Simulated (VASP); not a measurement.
# BH5NCl (P1) in VASP: notebook

Runs on BH5NCl. Level: PBE. Tasks: single point, molecular dynamics.

Everything below comes from runs of VASP 6.6.1. Logs are shortened: lines on timing, memory, paths and dates and some standing lists are left out, and cuts for length are marked.

## Step 1: The crystal as given

The typed cell holds 16 atoms: a = 4.479 Å, b = 4.480 Å, c = 8.318 Å, α = 90.05°, β = 89.79°, γ = 82.48°.

The cell was built by a generator and needn't be a form met in nature.

## Step 2: Single point, PBE

Input file INCAR:

```
ALGO = Normal
EDIFF = 1E-6
ENCUT = 520
GGA = PE
ISIF = 2
ISMEAR = -1
LASPH = T
LCHARG = F
LREAL = Auto
LWAVE = F
NBANDS = 34
NELM = 60
PREC = Accurate
SIGMA = 0.1
```

Input file KPOINTS:

```
k-points
0
Gamma
  3 3 2
```

Input file POSCAR:

```
BH5NCl
1.0
    3.3680510000      2.9523230000     -0.0080370000
    3.3687090000     -2.9530670000      0.0019770000
    0.0074970000      0.0140190000     -8.3179680000
Cl B N H
2 2 2 10
Direct
    0.6437570945      0.3575917382      0.1538972118
    0.3393511966      0.6594701724      0.6576974577
    0.8640596345      0.1421822392      0.9737888685
    0.1501197230      0.8378556077      0.4758424087
    0.1022658011      0.9050094805      0.0400138944
    0.8808417211      0.1095621487      0.5469072831
    0.9556450345      0.3429492310      0.8892389934
    0.0265612771      0.6339523445      0.4198073196
    0.6608695254      0.0288345159      0.9008458072
    0.3473438139      0.9445413818      0.3965941870
    0.2262454020      0.7854415588      0.9443643548
    0.7832793288      0.2469287945      0.4413793083
    0.9866263213      0.7570130551      0.1009123982
    0.9913732787      0.2559397020      0.6212964904
    0.2743171061      0.9731715403      0.1174163298
    0.7506846645      1.0001816688      0.6191511084
```

Potentials or basis: VASP PAW PBE potentials, release 64 (Cl, B, N, H).

Launch:

```sh
cat potpaw_PBE.64/Cl/POTCAR potpaw_PBE.64/B/POTCAR potpaw_PBE.64/N/POTCAR potpaw_PBE.64/H/POTCAR > POTCAR
mpirun -np 1 vasp_std > vasp.out
```

OUTCAR:

```text
EDIFF = 1E-6
   ENCUT = 520
   GGA = PE
   ISIF = 2
   ISMEAR = -1
   LASPH = T
   LREAL = Auto
   NELM = 60
   PREC = Accurate

 ion  position               nearest neighbor table
   1  0.644  0.358  0.154-   3 1.97
   2  0.339  0.659  0.658-   4 1.87
   3  0.864  0.142  0.974-   7 1.25   9 1.26   5 1.51   1 1.97
   4  0.150  0.838  0.476-   8 1.22  10 1.25   6 1.70   2 1.87
   5  0.102  0.905  0.040-  13 1.03  11 1.07  15 1.08   3 1.51
   6  0.881  0.110  0.547-  16 1.01  14 1.07  12 1.13   4 1.70
   7  0.956  0.343  0.889-   3 1.25
   8  0.027  0.634  0.420-   4 1.22
   9  0.661  0.029  0.901-   3 1.26
  10  0.347  0.945  0.397-   4 1.25
  11  0.226  0.785  0.944-   5 1.07
  12  0.783  0.247  0.441-   6 1.13
  13  0.987  0.757  0.101-   5 1.03
  14  0.991  0.256  0.621-   6 1.07
  15  0.274  0.973  0.117-   5 1.08
  16  0.751  0.000  0.619-   6 1.01

  LATTYP: Found a triclinic cell.
 ALAT       =     5.9053985272
 B/A-ratio  =     0.7585978156
 C/A-ratio  =     1.4085388402
 COS(alpha) =     0.0008745507
 COS(beta)  =     0.0033810151
 COS(gamma) =     0.6592764540

  Lattice vectors:

 A1 = (   0.0006580000,  -5.9053900000,   0.0100140000)
 A2 = (   3.3687090000,  -2.9530670000,   0.0019770000)
 A3 = (  -0.0074970000,  -0.0140190000,   8.3179680000)

Analysis of symmetry for initial positions (statically):
=====================================================================
 Subroutine PRICEL returns:
 Original cell was already a primitive cell.

 Routine SETGRP: Setting up the symmetry group for a
 triclinic supercell.

 Subroutine GETGRP returns: Found  1 space group operations
 (whereof  1 operations were pure point group operations)
 out of a pool of  2 trial point group operations.

The static configuration has the point symmetry C_1 .

Analysis of symmetry for dynamics (positions and initial velocities):
=====================================================================
 Subroutine PRICEL returns:
 Original cell was already a primitive cell.

 Routine SETGRP: Setting up the symmetry group for a
 triclinic supercell.

 Subroutine GETGRP returns: Found  1 space group operations
 (whereof  1 operations were pure point group operations)
 out of a pool of  2 trial point group operations.

The dynamic configuration has the point symmetry C_1 .

 Subroutine INISYM returns: Found  1 space group operations
 (whereof  1 operations are pure point group operations),
 and found     1 'primitive' translations

----------------------------------------------------------------------------------------

                                     Primitive cell

  volume of cell :     165.4571

  direct lattice vectors                    reciprocal lattice vectors
     3.368051000  2.952323000 -0.008037000     0.148458389  0.169354079  0.000419233
     3.368709000 -2.953067000  0.001977000     0.148420473 -0.169320546 -0.000151599
     0.007497000  0.014019000 -8.317968000    -0.000108167 -0.000203877 -0.120222111

  length of vectors
     4.478843961  4.479822423  8.317983192     0.225212951  0.225162401  0.120222332

  position of ions in fractional coordinates (direct lattice)
     0.643757095  0.357591738  0.153897212
     0.339351197  0.659470172  0.657697458
     0.864059635  0.142182239  0.973788869
     0.150119723  0.837855608  0.475842409
     0.102265801  0.905009480  0.040013894
     0.880841721  0.109562149  0.546907283
[... 8 lines left out ...]
     0.274317106  0.973171540  0.117416330
     0.750684664  0.000181669  0.619151108

  ion indices of the primitive-cell ions
   primitive index   ion index
                 1           1
                 2           2
                 3           3
                 4           4
                 5           5
                 6           6
[... 8 lines left out ...]
                15          15
                16          16

----------------------------------------------------------------------------------------

 KPOINTS: k-points

Automatic generation of k-mesh.
 Grid dimensions read from file:
[... 46 lines left out ...]
   LHFCALC =     F    Hartree Fock is set to
   AEXX    =    0.0000 exact exchange contribution
   IVDW    =     0    specifies the selected vdW correction
   LEPSILON=     F    determine dielectric tensor
   LRPA    =     F    only Hartree local field effects (RPA)
 non-spin polarized calculation
  energy-cutoff  :      520.00
  volume of cell :      165.46
 maximum number of plane-waves:      4473
 NGX is ok and might be reduce to    36
   NGX = 17   NGY = 17   NGZ = 31

 number of electron      40.0000001 magnetization

 Free energy of the ion-electron system (eV)
  ---------------------------------------------------
  ext. energy  EPLUGINS =         0.00000000
  ---------------------------------------------------
  free energy    TOTEN  =       -74.43664277 eV

  energy without entropy =      -74.43664277  energy(sigma->0) =      -74.43664277

 E-fermi :   1.0319     XC(G=0):  -7.8435

 val. band max:       -1.2404247388   @ k =   0.0000   0.0000   0.0000
 cond. band min:       4.0770783942   @ k =   0.0000   0.0000   0.5000
 fundamental gap:      5.3175031329
 Fermi energy:         1.0318991119

 k-point     1 :       0.0000    0.0000    0.0000
  band No.  band energies     occupation
      1     -18.5679      2.00000
      2     -17.6927      2.00000
      3     -15.0938      2.00000
      4     -14.9283      2.00000
      5      -8.5980      2.00000
      6      -8.4740      2.00000
[... 24 lines left out ...]
     31       8.6589      0.00000
     32       8.8412      0.00000

 k-point     2 :       0.3333   -0.0000    0.0000
  band No.  band energies     occupation
      1     -18.5237      2.00000
      2     -17.6303      2.00000
      3     -15.1756      2.00000
      4     -14.9824      2.00000
      5      -8.6883      2.00000
      6      -8.3872      2.00000
[... 24 lines left out ...]
     31       8.7104      0.00000
     32       8.9404      0.00000
[... 243 lines left out ...]
     31       8.8264      0.00000
     32       8.9675      0.00000

 k-point    10 :      -0.3333    0.3333    0.5000
  band No.  band energies     occupation
      1     -18.4950      2.00000
      2     -17.5872      2.00000
      3     -15.1847      2.00000
      4     -14.9850      2.00000
      5      -8.7555      2.00000
      6      -8.3339      2.00000
[... 24 lines left out ...]
     31       8.6503      0.00000
     32       9.0148      0.00000
 [bands above 32 left out]

------------------------ aborting loop because EDIFF is reached ----------------------------------------

  FORCE on cell =-STRESS in cart. coord.  units (eV):
  Direction    XX          YY          ZZ          XY          YZ          ZX
  --------------------------------------------------------------------------------------
  -------------------------------------------------------------------------------------
  Total       -3.2992463     -1.9761556     -3.6096151     -0.2787512     -0.8104717      0.6549458
  in kB      -31.9477303    -19.1357905    -34.9531379     -2.6992432     -7.8480744      6.3420640
  external PRESSURE =     -28.6788862 kB  Pullay stress =       0.0000000 kB

 VOLUME and BASIS-vectors are now :
 -----------------------------------------------------------------------------
  energy-cutoff  :      520.00
  volume of cell :      165.46
      direct lattice vectors                 reciprocal lattice vectors
     3.368051000  2.952323000 -0.008037000     0.148458389  0.169354079  0.000419233
     3.368709000 -2.953067000  0.001977000     0.148420473 -0.169320546 -0.000151599
     0.007497000  0.014019000 -8.317968000    -0.000108167 -0.000203877 -0.120222111

 POSITION                                       TOTAL-FORCE (eV/Angst)
 -----------------------------------------------------------------------------------
      3.37398      0.84674     -1.28458         0.083351      0.423443      0.138142
      3.36945     -0.93637     -5.47213         0.144553      0.308296     -0.640306
      3.39647      2.14476     -8.10661         0.145303     -2.314751      1.269358
      3.33167     -2.02437     -3.95759         0.120374     -0.859365     -0.030448
      3.39345     -2.37007     -0.33187         1.055513      2.063981     -0.250320
      3.33990      2.28465     -4.55602         2.917757      0.749144      2.288177
[... 8 lines left out ...]
      4.20313     -2.06232     -0.97695        -1.157451     -0.770242      0.870887
      2.53360      2.22441     -5.15611        -0.857625     -0.866723     -0.043251
 -----------------------------------------------------------------------------------
    total drift:                                0.003312      0.000832      0.000306

  FREE ENERGIE OF THE ION-ELECTRON SYSTEM (eV)
  ---------------------------------------------------
  free  energy   TOTEN  =       -74.4366427700 eV

  energy  without entropy=      -74.4366427698  energy(sigma->0) =      -74.43664277
```

Run time: 1.9 min. Hardware: 1 thread of AMD EPYC 7R43 (Zen 3), shared host; peak memory 0.23 GiB.

Results:

| Quantity | Value |
| --- | --- |
| Free energy | -74.4366 eV |
| Pressure | -2.9 GPa |
| Largest force | 3.783 eV/Å |
| Band gap on the k mesh | 5.32 eV, indirect (least direct gap 5.51 eV) |

Forces on the atoms (eV/Å):
```
Cl   0.083  0.423  0.138
Cl   0.145  0.308 -0.640
B    0.145 -2.315  1.269
B    0.120 -0.859 -0.030
N    1.056  2.064 -0.250
N    2.918  0.749  2.288
H   -0.553  0.474 -0.590
H    0.471 -0.380  0.359
H    0.708  0.485 -0.423
H   -0.754 -0.460 -0.211
H   -0.206 -0.928 -0.897
H   -0.909  1.532 -2.498
H   -0.087  0.573 -0.227
H   -1.123 -0.030  0.885
H   -1.157 -0.770  0.871
H   -0.858 -0.867 -0.043
```

Stress tensor (GPa, compression positive):
```
-3.19 -0.27  0.63
-0.27 -1.91 -0.78
 0.63 -0.78 -3.50
```

Levels at points of the mesh, in eV from the valence-band top:
```tsv
k point	band 18	band 19	band 20	band 21	band 22	band 23
(0.00, 0.00, 0.00)	-0.55	-0.54	0.00	5.66	5.77	6.60
(0.00, 0.00, 0.50)	-0.72	-0.30	-0.19	5.32	5.50	7.04
```

Caveat: the k mesh is coarse (spacing up to 0.47 Å⁻¹), so the values aren't converged; an odd mesh through Γ misses points on the zone boundary, where band edges often lie; forces of over 1 eV/Å show positions far from the minimum, so gaps and moduli don't describe the material at rest. A hybrid or GW would open this gap; PBE tends to underestimate it.

## Step 3: Single point, PBE

Input file INCAR:

```
SYSTEM = BH5NCl
ALGO = Fast
EDIFF = 1E-7
ENCUT = 520
GGA = PE
ISIF = 2
ISMEAR = -1
LASPH = .TRUE.
LCHARG = .TRUE.
LELF = .TRUE.
LREAL = Auto
LVHAR = .TRUE.
LWAVE = .FALSE.
NBANDS = 34
NELM = 80
PREC = Accurate
SIGMA = 0.1
```

Input file KPOINTS:

```
k-points
0
G
  3 3 2
  0 0 0
```

Input file POSCAR:

```
BH5NCl
1.0
    3.3680510000      2.9523230000     -0.0080370000
    3.3687090000     -2.9530670000      0.0019770000
    0.0074970000      0.0140190000     -8.3179680000
Cl B N H
2 2 2 10
Direct
    0.6448996430      0.3585615560      0.1537377660
    0.3404744962      0.6578388189      0.6579942546
    0.8604968489      0.1508357040      0.9722734433
    0.1472141866      0.8387869948      0.4761655877
    0.1020402898      0.9034887667      0.0417980809
    0.8855532789      0.1066597169      0.5473983159
    0.9706547687      0.3486099635      0.8853827100
    0.0044828616      0.6266117218      0.4054884297
    0.6468066073      0.0166679768      0.8973984473
    0.3323928504      0.9513339456      0.3893161582
    0.2285754434      0.7779722586      0.9543951107
    0.7611395471      0.2412823031      0.4478219604
    1.0030313098      0.7426715458      0.1012503173
    0.9880494732      0.2526461298      0.6180728909
    0.2642209674      0.9810073840      0.1168338118
    0.7309265885      1.0120845567      0.6113936041
```

Potentials or basis: VASP PAW PBE potentials, release 64 (Cl, B, N, H).

Launch:

```sh
cat potpaw_PBE.64/Cl/POTCAR potpaw_PBE.64/B/POTCAR potpaw_PBE.64/N/POTCAR potpaw_PBE.64/H/POTCAR > POTCAR
mpirun -np 1 vasp_std > vasp.out
```

Wall time 2 min (1 thread of AMD EPYC 7R43 (Zen 3), shared host); peak memory 0.25 GiB.

Results (log left out):

| Quantity | Value |
| --- | --- |
| Free energy | -74.4344 eV |
| Pressure | -3.9 GPa |
| Largest force | 3.133 eV/Å |
| Band gap on the k mesh | 5.30 eV, indirect (least direct gap 5.54 eV) |

Forces in eV/Å, atoms in the order of the input:
```
Cl   0.105  0.397  0.325
Cl   0.087  0.115 -0.092
B   -0.864 -1.277  1.486
B   -1.339 -0.679  1.008
N    0.679  0.830 -0.091
N    0.787 -0.329  3.014
H   -1.203  0.429 -0.924
H    2.028 -0.462 -0.744
H    1.940  0.509 -0.831
H   -0.754 -0.251 -0.530
H    0.152 -0.482  0.130
H    0.003  2.076 -2.075
H   -0.242 -0.065 -0.527
H   -0.211 -0.220  0.064
H   -0.610 -0.379  0.325
H   -0.557 -0.213 -0.538
```

Stress tensor (GPa, compression positive):
```
-5.58  0.00  1.48
 0.00 -3.26  0.62
 1.48  0.62 -2.99
```

Levels at points of the mesh, in eV from the valence-band top:
```csv
k point,band 18,band 19,band 20,band 21,band 22,band 23
"(0.00, 0.00, 0.00)",-0.68,-0.64,-0.01,5.62,5.71,6.55
"(0.00, 0.00, 0.50)",-0.89,-0.34,-0.25,5.30,5.43,7.05
```

Caveat: the k mesh is coarse (spacing up to 0.47 Å⁻¹), so the values aren't converged; an odd mesh through Γ misses points on the zone boundary, where band edges often lie; forces of over 1 eV/Å show positions far from the minimum, so gaps and moduli don't describe the material at rest.

## Step 4: Single point, PBE

INCAR: that of step 3 with these lines changed.

```diff
@@ -1,3 +1,3 @@
 SYSTEM = BH5NCl
-ALGO = Fast
+ALGO = Normal
 EDIFF = 1E-7
@@ -14,3 +14,3 @@
 NBANDS = 34
-NELM = 80
+NELM = 100
 PREC = Accurate
```

KPOINTS is that of step 3.

Input file POSCAR:

```
BH5NCl
1.0
    3.3680510000      2.9523230000     -0.0080370000
    3.3687090000     -2.9530670000      0.0019770000
    0.0074970000      0.0140190000     -8.3179680000
Cl B N H
2 2 2 10
Direct
    0.6460809240      0.3592609547      0.1535129381
    0.3415350175      0.6564207192      0.6582977750
    0.8545834617      0.1590077011      0.9695402857
    0.1420988610      0.8390689119      0.4754960335
    0.1032135682      0.9017897857      0.0433601465
    0.8907744351      0.1050475170      0.5456525590
    0.9751752871      0.3324498275      0.8914462967
    0.0040955034      0.6525237961      0.4004736642
    0.6666284461      0.0230597312      0.9028773489
    0.3063545421      0.9515906044      0.3883479863
    0.2256534703      0.7798879614      0.9615858418
    0.7657190581      0.2109077937      0.4712789086
    1.0138097745      0.7284323516      0.1067568572
    0.9789811181      0.2504429329      0.6146864300
    0.2437252514      0.9870235032      0.1139075704
    0.7007098555      1.0151961233      0.6122653318
```

Launch:

```sh
cat potpaw_PBE.64/Cl/POTCAR potpaw_PBE.64/B/POTCAR potpaw_PBE.64/N/POTCAR potpaw_PBE.64/H/POTCAR > POTCAR
mpirun -np 1 vasp_std > vasp.out
```

Run time: 3 min. Hardware: 1 thread of AMD EPYC 7R43 (Zen 3), shared host; peak memory 0.24 GiB.

Results (log left out):

```
Free energy            : -74.3530 eV
Pressure               : 1.6 GPa
Largest force          : 6.668 eV/Å
Band gap on the k mesh : 5.54 eV, indirect (least direct gap 5.68 eV)
```

Forces on the atoms (eV/Å):
```
Cl   0.166  0.310  0.385
Cl   0.108 -0.005  0.237
B   -1.307  0.425 -0.512
B   -1.395 -0.942  0.297
N   -2.749 -1.320 -0.134
N   -3.889  3.737 -3.921
H    0.167 -0.071  0.051
H    0.923 -0.076 -0.676
H    0.641 -0.027 -0.010
H    0.474  0.179  0.007
H    0.351  0.946  1.576
H    0.330 -3.852  4.594
H    0.783 -0.749  0.166
H    1.220 -0.327 -1.113
H    1.901  0.444 -1.566
H    2.276  1.329  0.618
```

Stress tensor (GPa, compression positive):
```
-1.11  0.01 -2.31
 0.01  1.43 -2.52
-2.31 -2.52  4.42
```

Levels at points of the mesh, in eV from the valence-band top:
| k point | band 16 | band 17 | band 18 | band 19 | band 20 | band 21 | band 22 | band 23 | band 24 | band 25 |
| --- | --- | --- | --- | --- | --- | --- | --- | --- | --- | --- |
| (0.00, 0.00, 0.00) | -1.91 | -1.02 | -0.59 | -0.54 | 0.00 | 5.68 | 5.94 | 6.93 | 7.27 | 7.57 |
| (0.00, 0.00, 0.50) | -2.03 | -0.88 | -0.70 | -0.29 | -0.21 | 5.54 | 5.70 | 7.30 | 7.47 | 8.09 |

Caveat: the k mesh is coarse (spacing up to 0.47 Å⁻¹), so the values aren't converged; an odd mesh through Γ misses points on the zone boundary, where band edges often lie; forces of over 1 eV/Å show positions far from the minimum, so gaps and moduli don't describe the material at rest.

## Step 5: Molecular dynamics, PBE

Input file INCAR:

```
PREC = Accurate
ENCUT = 520
EDIFF = 1E-5
ISMEAR = -1
SIGMA = 0.1
LREAL = Auto
LASPH = True
NELM = 100
ALGO = Normal
ISIF = 2
LWAVE = False
LCHARG = False
GGA = PE
IBRION = 0
NSW = 20
POTIM = 0.5
TEBEG = 100.0
TEEND = 100.0
ISYM = 0
NELMIN = 4
RANDOM_SEED = 21235 0 0
MDALGO = 2
SMASS = 0
```

Input file KPOINTS:

```
regular mesh
0
Gamma
  3 3 2
```

Input file POSCAR:

```
BH5NCl
1.0
    3.3680510000      2.9523230000     -0.0080370000
    3.3687090000     -2.9530670000      0.0019770000
    0.0074970000      0.0140190000     -8.3179680000
Cl B N H
2 2 2 10
Direct
    0.6428800000      0.3564330000      0.1540040000
    0.3384840000      0.6610000000      0.6576640000
    0.8641560000      0.1377200000      0.9740590000
    0.1516660000      0.8391250000      0.4757050000
    0.1055910000      0.9049990000      0.0384710000
    0.8810320000      0.1134170000      0.5448000000
    0.9420780000      0.3229610000      0.8996320000
    0.0462180000      0.6509480000      0.4280690000
    0.6900940000      0.0404210000      0.9077690000
    0.3431560000      0.9352320000      0.4060250000
    0.2072690000      0.8031060000      0.9429100000
    0.8104820000      0.2224780000      0.4572160000
    0.9802100000      0.7599390000      0.1032250000
    0.9797980000      0.2466780000      0.6158950000
    0.2590720000      0.9637540000      0.1100210000
    0.7394400000      0.9912040000      0.6269680000
```

Launch:

```sh
cat potpaw_PBE.64/Cl/POTCAR potpaw_PBE.64/B/POTCAR potpaw_PBE.64/N/POTCAR potpaw_PBE.64/H/POTCAR > POTCAR
mpirun -np 1 vasp_std > vasp.out
```

It took 17 min on 1 thread of AMD EPYC 7R43 (Zen 3), shared host; peak memory 0.29 GiB.

Step by step:
```csv
step,potential energy change (eV),largest force (eV/Å),pressure (GPa),volume (Å³),temperature (K)
1,0.0000,9.2260,6.98,165.46,98
2,-0.0805,8.9028,6.73,165.46,140
3,-0.3645,7.2826,5.76,165.46,278
4,-0.7115,5.0761,4.34,165.46,429
5,-0.9863,3.0261,2.83,165.46,500
6,-1.1332,2.1894,1.49,165.46,459
7,-1.1721,2.3725,0.45,165.46,348
8,-1.1554,2.9512,-0.29,165.46,228
9,-1.1310,3.5817,-0.78,165.46,140
10,-1.1279,3.8904,-1.08,165.46,89
11,-1.1560,3.8652,-1.24,165.46,69
12,-1.2111,3.5559,-1.29,165.46,68
13,-1.2818,3.0461,-1.23,165.46,74
14,-1.3548,2.5177,-1.08,165.46,79
15,-1.4196,2.3880,-0.85,165.46,80
16,-1.4700,2.2404,-0.55,165.46,74
17,-1.5047,2.0795,-0.22,165.46,64
18,-1.5266,1.9124,0.11,165.46,53
19,-1.5404,1.7425,0.42,165.46,42
20,-1.5511,1.6499,0.69,165.46,34
```

Caveat: the k mesh is coarse (spacing up to 0.47 Å⁻¹), so the values aren't converged.
